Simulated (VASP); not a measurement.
Computed with optB88-vdW, VASP's PBE PAW potentials (set 64) (plane waves; VASP).

A VASP calculation is set up with these files.

### INCAR
```
SYSTEM = PbI2
PREC = Accurate
ENCUT = 520
EDIFF = 1E-6
NELM = 100
ALGO = Normal
LREAL = .FALSE.
LASPH = .TRUE.
ISMEAR = 0
SIGMA = 0.05
GGA = BO
PARAM1 = 0.1833333333
PARAM2 = 0.22
LUSE_VDW = .TRUE.
AGGAC = 0.0
LMAXMIX = 4
LWAVE = .FALSE.
LCHARG = .FALSE.
IBRION = 2
ISIF = 3
NSW = 60
EDIFFG = -0.02
```

File POSCAR:
```
PbI2
1
    2.3001427128    -3.9839642061     0.0000000000
    2.3001427128     3.9839642061     0.0000000000
   -0.0000000000    -0.0000000000     7.0532446881
Pb I
1 2
Direct
  1.0000000000   0.0000000000   0.0000000000
  0.3333330000   0.6666670000   0.2689724289
  0.6666670000   0.3333330000   0.7310275711
```

### KPOINTS
```
Automatic mesh
0
Gamma
5 5 3
0 0 0
```

POTCAR, in this order: Pb_d I (PBE.64 set). Program: vasp_std.

The resulting files:

### OUTCAR
```
 ion  position               nearest neighbor table
   1  0.000  0.000  0.000-   2 3.26   3 3.26   3 3.26   2 3.26   3 3.26   2 3.26
   2  0.333  0.667  0.269-   1 3.26   1 3.26   1 3.26
   3  0.667  0.333  0.731-   1 3.26   1 3.26   1 3.26
  LATTYP: Found a hexagonal cell.
 ALAT       =     4.6002855667
 C/A-ratio  =     1.5332188809
 Subroutine PRICEL returns:
 Original cell was already a primitive cell.
 Subroutine GETGRP returns: Found 12 space group operations
The static configuration has the point symmetry D_3d.
The dynamic configuration has the point symmetry D_3d.
 Subroutine INISYM returns: Found 12 space group operations
 Subroutine IBZKPT returns following result:
 Found     12 irreducible k-points:

 Following reciprocal coordinates:
            Coordinates               Weight
  0.000000  0.000000  0.000000      1.000000
  0.200000 -0.000000  0.000000      6.000000
  0.400000 -0.000000  0.000000      6.000000
  0.200000  0.200000  0.000000      6.000000
  0.400000  0.200000  0.000000      6.000000
  0.000000  0.000000  0.333333      2.000000
  0.200000 -0.000000  0.333333      6.000000
...
```

**OSZICAR**
```
       N       E                     dE             d eps       ncg     rms          rms(c)
DAV:   1     0.238103755537E+03    0.23810E+03   -0.11884E+04   432   0.137E+03
DAV:   2     0.199419215609E+02   -0.21816E+03   -0.21243E+03   492   0.328E+02
DAV:   3    -0.873059580150E+00   -0.20815E+02   -0.20575E+02   544   0.108E+02
DAV:   4    -0.172874125998E+01   -0.85568E+00   -0.85337E+00   586   0.255E+01
DAV:   5    -0.174590602184E+01   -0.17165E-01   -0.17161E-01   532   0.289E+00    0.317E+00
DAV:   6    -0.151111891286E+01    0.23479E+00   -0.63598E-01   536   0.515E+00    0.211E+00
DAV:   7    -0.150652028401E+01    0.45986E-02   -0.19408E-01   510   0.216E+00    0.105E+00
DAV:   8    -0.150975133935E+01   -0.32311E-02   -0.22693E-02   446   0.143E+00    0.209E-01
DAV:   9    -0.150976633654E+01   -0.14997E-04   -0.43797E-03   492   0.492E-01    0.896E-02
DAV:  10    -0.150991694669E+01   -0.15061E-03   -0.50443E-04   440   0.185E-01    0.324E-02
DAV:  11    -0.150993969262E+01   -0.22746E-04   -0.51860E-05   478   0.514E-02    0.133E-02
DAV:  12    -0.150994100176E+01   -0.13091E-05   -0.11967E-05   476   0.205E-02    0.446E-03
DAV:  13    -0.150994095037E+01    0.51387E-07   -0.72009E-07   252   0.549E-03
   1 F= -.15099410E+01 E0= -.15099410E+01  d E =-.150994E+01
```

OUTCAR:
```
------------------------ aborting loop because EDIFF is reached ----------------------------------------
  FORCE on cell =-STRESS in cart. coord.  units (eV):
  Direction    XX          YY          ZZ          XY          YZ          ZX
  --------------------------------------------------------------------------------------
  Total       -0.0316639     -0.0316639     -0.0228530      0.0000000      0.0000000      0.0000000
  in kB       -0.3924518     -0.3924518     -0.2832459      0.0000000      0.0000000      0.0000000
  external PRESSURE =      -0.3560498 kB  Pullay stress =       0.0000000 kB
  volume of cell :      129.27
      direct lattice vectors                 reciprocal lattice vectors
     2.300142713 -3.983964206  0.000000000     0.217377816 -0.125503136  0.000000000
     2.300142713  3.983964206  0.000000000     0.217377816  0.125503136  0.000000000
     0.000000000  0.000000000  7.053244688     0.000000000  0.000000000  0.141778719
  FREE ENERGIE OF THE ION-ELECTRON SYSTEM (eV)
  ---------------------------------------------------
  free  energy   TOTEN  =        -1.5099409504 eV

  energy  without entropy=       -1.5099409504  energy(sigma->0) =       -1.50994095

 reached required accuracy - stopping structural energy minimisation
```
(Selected blocks of OUTCAR.)

The compound is PbI2 in the 1T layered structure. It was relaxed first. The start is the result of an earlier pass.
